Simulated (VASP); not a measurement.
# LuBi (Pm-3m) in VASP: further runs, part 2 of 2

VASP 6.6.1.

## Step 5: Single point, PBE

Input file INCAR:

```
PREC     = Accurate       # precision mode
ENCUT    = 600            # plane-wave cutoff, eV
EDIFF    = 1E-6           # SCF threshold, eV
ISMEAR   = 1              # smearing method
SIGMA    = 0.05           # smearing width, eV
LREAL    = F              # projectors in reciprocal space
LASPH    = T              # aspherical terms in the spheres
NELM     = 120            # most SCF steps
ALGO     = Normal         # electronic algorithm
ISIF     = 2              # what is computed and relaxed
LWAVE    = F              # write WAVECAR
LCHARG   = F              # write CHGCAR
GGA      = PE             # functional
NBANDS   = 27             # bands
GGA_COMPAT= F
```

Input file KPOINTS:

```
Automatic mesh
0
Gamma
  4 4 4
```

Input file POSCAR:

```
LuBi
1.0
    3.8194134319      0.0000000000      0.0000000000
    0.0000000000      3.8194134319      0.0000000000
    0.0000000000      0.0000000000      3.8194134319
Lu Bi
1 1
Direct
    0.0000000000      0.0000000000      0.0000000000
    0.5000000000      0.5000000000      0.5000000000
```

Potentials or basis: VASP PAW PBE potentials, release 64 (Lu, Bi_d).

Command:

```sh
> cat potpaw_PBE.64/Lu/POTCAR potpaw_PBE.64/Bi_d/POTCAR > POTCAR
> mpirun -np 1 vasp_std > vasp.out
```

OUTCAR:

```text
PREC = Accurate
   ENCUT = 600
   EDIFF = 1E-6
   ISMEAR = 1
   LREAL = F
   LASPH = T
   NELM = 120
   ISIF = 2
   GGA = PE

 ion  position               nearest neighbor table
   1  0.000  0.000  0.000-   2 3.31   2 3.31   2 3.31   2 3.31   2 3.31   2 3.31   2 3.31   2 3.31

   2  0.500  0.500  0.500-   1 3.31   1 3.31   1 3.31   1 3.31   1 3.31   1 3.31   1 3.31   1 3.31

  LATTYP: Found a simple cubic cell.
 ALAT       =     3.8194134319

  Lattice vectors:

 A1 = (   3.8194134319,   0.0000000000,   0.0000000000)
 A2 = (   0.0000000000,   3.8194134319,   0.0000000000)
 A3 = (   0.0000000000,   0.0000000000,   3.8194134319)

Analysis of symmetry for initial positions (statically):
=====================================================================
 Subroutine PRICEL returns:
 Original cell was already a primitive cell.

 Routine SETGRP: Setting up the symmetry group for a
 simple cubic supercell.

 Subroutine GETGRP returns: Found 48 space group operations
 (whereof 48 operations were pure point group operations)
 out of a pool of 48 trial point group operations.

The static configuration has the point symmetry O_h .

Analysis of symmetry for dynamics (positions and initial velocities):
=====================================================================
 Subroutine PRICEL returns:
 Original cell was already a primitive cell.

 Routine SETGRP: Setting up the symmetry group for a
 simple cubic supercell.

 Subroutine GETGRP returns: Found 48 space group operations
 (whereof 48 operations were pure point group operations)
 out of a pool of 48 trial point group operations.

The dynamic configuration has the point symmetry O_h .

 Subroutine INISYM returns: Found 48 space group operations
 (whereof 48 operations are pure point group operations),
 and found     1 'primitive' translations

----------------------------------------------------------------------------------------

                                     Primitive cell

  volume of cell :      55.7173

  direct lattice vectors                    reciprocal lattice vectors
     3.819413432  0.000000000  0.000000000     0.261820308  0.000000000  0.000000000
     0.000000000  3.819413432  0.000000000     0.000000000  0.261820308  0.000000000
     0.000000000  0.000000000  3.819413432     0.000000000  0.000000000  0.261820308

  length of vectors
     3.819413432  3.819413432  3.819413432     0.261820308  0.261820308  0.261820308

  position of ions in fractional coordinates (direct lattice)
     0.000000000  0.000000000  0.000000000
     0.500000000  0.500000000  0.500000000

  ion indices of the primitive-cell ions
   primitive index   ion index
                 1           1
                 2           2

----------------------------------------------------------------------------------------

 KPOINTS: Automatic mesh

Automatic generation of k-mesh.
 Grid dimensions read from file:
 generate k-points for:    4    4    4

 Generating k-lattice:

  Cartesian coordinates                     Fractional coordinates (reciprocal lattice)
     0.065455077  0.000000000  0.000000000     0.250000000  0.000000000  0.000000000
     0.000000000  0.065455077  0.000000000     0.000000000  0.250000000  0.000000000
     0.000000000  0.000000000  0.065455077     0.000000000  0.000000000  0.250000000

  Length of vectors
     0.065455077  0.065455077  0.065455077

  Shift w.r.t. Gamma in fractional coordinates (k-lattice)
     0.000000000  0.000000000  0.000000000

 Subroutine IBZKPT returns following result:
 ===========================================

 Found     10 irreducible k-points:

 Following reciprocal coordinates:
            Coordinates               Weight
  0.000000  0.000000  0.000000      1.000000
  0.250000  0.000000  0.000000      6.000000
  0.500000  0.000000  0.000000      3.000000
  0.250000  0.250000  0.000000     12.000000
  0.500000  0.250000  0.000000     12.000000
  0.500000  0.500000  0.000000      3.000000
  0.250000  0.250000  0.250000      8.000000
  0.500000  0.250000  0.250000     12.000000
  0.500000  0.500000  0.250000      6.000000
  0.500000  0.500000  0.500000      1.000000
   k-points           NKPTS =     10   k-points in BZ     NKDIM =     10   number of bands    NBANDS=     27
   number of dos      NEDOS =    301   number of ions     NIONS =      2
   total plane-waves  NPLWV =  32768
   dimension x,y,z NGX =    32 NGY =   32 NGZ =   32
   dimension x,y,z NGXF=    64 NGYF=   64 NGZF=   64
   ions per type =               1   1
   NGX,Y,Z   is equivalent  to a cutoff of  13.93, 13.93, 13.93 a.u.
   NGXF,Y,Z  is equivalent  to a cutoff of  27.86, 27.86, 27.86 a.u.
 SYSTEM =  unknown system
   PREC   = accura    normal or accurate (medium, high low for compatibility)
   ISTART =      0    job   : 0-new  1-cont  2-samecut
   ICHARG =      2    charge: 1-file 2-atom 10-const
   ISPIN  =      1    spin polarized calculation?
   LNONCOLLINEAR =      F non collinear calculations
   LSORBIT =      F    spin-orbit coupling
   LASPH  =      T    aspherical Exc in radial PAW
   ENCUT  =  600.0 eV  44.10 Ry    6.64 a.u.   7.63  7.63  7.63*2*pi/ulx,y,z
   NELM   =    120;   NELMIN=  2; NELMDL= -5     # of ELM steps
   EDIFF  = 0.1E-05   stopping-criterion for ELM
   LREAL  =      F    real-space projection
   EDIFFG = 0.1E-04   stopping-criterion for IOM
   NSW    =      0    number of steps for IOM
   IBRION =     -1    ionic relax: 0-MD 1-quasi-New 2-CG
   NFREE  =      0    steps in history (QN), initial steepest desc. (CG)
   ISIF   =      2    stress and relaxation
   ISYM   =      2    0-nonsym 1-usesym 2-fastsym
   POTIM  = 0.5000    time-step for ionic-motion
   TEBEG  =    0.0;   TEEND  =   0.0 temperature during run
   PSTRESS=    0.0 pullay stress
   NELECT =      40.0000    total number of electrons
   NUPDOWN=      -1.0000    fix difference up-down
   EMIN   =  10.00;   EMAX   =-10.00  energy-range for DOS
   EFERMI =   0.00;   METHOD = LEGACY
   ISMEAR =     1;   SIGMA  =   0.05  broadening in eV -4-tet -1-fermi 0-gaus
   EFERMI_NEDOS =   21; number of points for ismear=-14 and -15
   IALGO  =     38    algorithm
   IMIX   =      4    mixing-type and parameters
     AMIX     =   0.40;   BMIX     =  1.00
     AMIX_MAG =   1.60;   BMIX_MAG =  1.00
  volume/ion in A,a.u.               =      27.86       188.00
  Fermi-wavevector in a.u.,A,eV,Ry     =   1.465879  2.770110 29.236220  2.148802
  Thomas-Fermi vector in A             =   2.581683
   LORBIT       =      0    0 simple, 1 ext, 2 COOP (PROOUT), +10 PAW based schemes
   GGA     = PE    functional components
   LHFCALC =     F    Hartree Fock is set to
   AEXX    =    0.0000 exact exchange contribution
   IVDW    =     0    specifies the selected vdW correction
   LEPSILON=     F    determine dielectric tensor
   LRPA    =     F    only Hartree local field effects (RPA)
 non-spin polarized calculation
 Methfessel and Paxton  Order N= 1 SIGMA  =   0.05
  energy-cutoff  :      600.00
  volume of cell :       55.72
 maximum number of plane-waves:      1877
 NGX is ok and might be reduce to    32
   NGX = 15   NGY = 15   NGZ = 15

 number of electron      40.0000002 magnetization

 Free energy of the ion-electron system (eV)
  ---------------------------------------------------
  ext. energy  EPLUGINS =         0.00000000
  ---------------------------------------------------
  free energy    TOTEN  =        -9.16078602 eV

  energy without entropy =       -9.16158089  energy(sigma->0) =       -9.16105098

 E-fermi :   6.1541     XC(G=0): -10.8321

 val. band max:        6.1115619385   @ k =   0.2500   0.2500   0.0000
 cond. band min:       6.1824526250   @ k =   0.5000   0.2500   0.0000
 fundamental gap:      0.0708906864
 Fermi energy:         6.1540906474

 k-point     1 :       0.0000    0.0000    0.0000
  band No.  band energies     occupation
      1     -50.8822      2.00000
      2     -21.5016      2.00000
      3     -21.5016      2.00000
      4     -21.5016      2.00000
      5     -16.3577      2.00000
      6     -16.3577      2.00000
[... 19 lines left out ...]
     26       9.4840      0.00000
     27      15.4519      0.00000
[... 241 lines left out ...]
 k-point    10 :       0.5000    0.5000    0.5000
  band No.  band energies     occupation
      1     -50.8753      2.00000
      2     -21.5839      2.00000
      3     -21.5839      2.00000
      4     -21.5839      2.00000
      5     -16.3371      2.00000
      6     -16.3371      2.00000
[... 19 lines left out ...]
     26      10.9676      0.00000
     27      12.8242      0.00000

------------------------ aborting loop because EDIFF is reached ----------------------------------------

  FORCE on cell =-STRESS in cart. coord.  units (eV):
  Direction    XX          YY          ZZ          XY          YZ          ZX
  --------------------------------------------------------------------------------------
  -------------------------------------------------------------------------------------
  Total        0.3499676      0.3499676      0.3499676     -0.0000000     -0.0000000      0.0000000
  in kB       10.0634851     10.0634851     10.0634851     -0.0000000     -0.0000000      0.0000000
  external PRESSURE =      10.0634851 kB  Pullay stress =       0.0000000 kB

 VOLUME and BASIS-vectors are now :
 -----------------------------------------------------------------------------
  energy-cutoff  :      600.00
  volume of cell :       55.72
      direct lattice vectors                 reciprocal lattice vectors
     3.819413432  0.000000000  0.000000000     0.261820308  0.000000000  0.000000000
     0.000000000  3.819413432  0.000000000     0.000000000  0.261820308  0.000000000
     0.000000000  0.000000000  3.819413432     0.000000000  0.000000000  0.261820308

 POSITION                                       TOTAL-FORCE (eV/Angst)
 -----------------------------------------------------------------------------------
      0.00000      0.00000      0.00000         0.000000      0.000000      0.000000
      1.90971      1.90971      1.90971         0.000000      0.000000      0.000000
 -----------------------------------------------------------------------------------
    total drift:                                0.000000      0.000000     -0.000000

  FREE ENERGIE OF THE ION-ELECTRON SYSTEM (eV)
  ---------------------------------------------------
  free  energy   TOTEN  =        -9.1607860191 eV

  energy  without entropy=       -9.1615808907  energy(sigma->0) =       -9.16105098
```

Wall time 20 s (1 thread of Intel Xeon Platinum 8375C at 2.90GHz (Ice Lake), shared host); peak memory 0.19 GiB.

Results:

* Free energy: -9.1608 eV
* Pressure: 1.0 GPa
* Band gap on the k mesh: zero (bands 20 and 21 overlap by 0.53 eV)

Caveat: the k points lie up to 0.41 Å⁻¹ apart, too coarse for converged energies and pressures of a metal; the structure was generated, so it needn't be the stable form of LuBi; spin-orbit coupling is left out, which moves the levels of the heavy elements.

## Step 6: Overview

| smearing | gap on the mesh (eV) | pressure (GPa) |
| --- | --- | --- |
| methfessel-paxton 0.5 eV | none | 0.5 |
| fermi-dirac 0.02 eV | none | 0.8 |
| fermi-dirac 0.2 eV | none | 0.6 |
| methfessel-paxton 0.05 eV | none | 1.0 |

Alike in all rows: task single point; level PBE; potentials or basis VASP PAW PBE potentials, release 64 (Lu, Bi_d); no spin polarisation; cell as given; k mesh 4 × 4 × 4; cutoff (eV) 600.

Caveats: all runs use coarse meshes; the structure was generated, so it needn't be the stable form of LuBi; spin-orbit coupling is left out, which moves the levels of the heavy elements.

Absolute energies hang on the potentials; compare differences alone.

The gap in the log of VASP goes by the Fermi energy; the results here count the filled bands.